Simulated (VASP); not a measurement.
Given:

```yaml
crystal:
  lattice:
    - [0.00000, 3.04994, 3.04994]
    - [3.04994, 0.00000, 3.04994]
    - [3.04994, 3.04994, 0.00000]
  atoms:
    - { symbol: Pb, position: [0.00000, 0.00000, 0.00000] }
    - { symbol: Se, position: [0.50000, 0.50000, 0.50000] }
```

Computed with PBEsol GGA, VASP's PBE PAW potentials (set 64) (plane waves; VASP). Settings: 480 eV cut-off, 8×8×8 Γ-centred mesh, Gaussian smearing of 0.050 eV, potentials Pb_d Se, no spin–orbit coupling.

Each relaxation starts from this cell; other phases were not tried. Real PbSe leaves the rock salt structure well below 15 GPa, so the compressed cells are hypothetical.

Question: The cell is relaxed at 15 GPa. What happens?

Answer: The volume per atom goes from 28.37 to 23.56 Å³ (-17.0 %), and the conventional cubic cell becomes a = b = c = 5.733 Å, α = β = γ = 90.00°, space group Fm-3m.

Question: The cell is relaxed at 30 GPa. What happens?

Answer: The volume per atom goes from 28.37 to 21.17 Å³ (-25.4 %), and the conventional cubic cell becomes a = b = c = 5.5330 Å, α = β = γ = 90.00°, space group Fm-3m.

Failed runs are left out, and for metals the shear rows, which the mesh's noise covers.

The compound is PbSe in the rock salt structure.
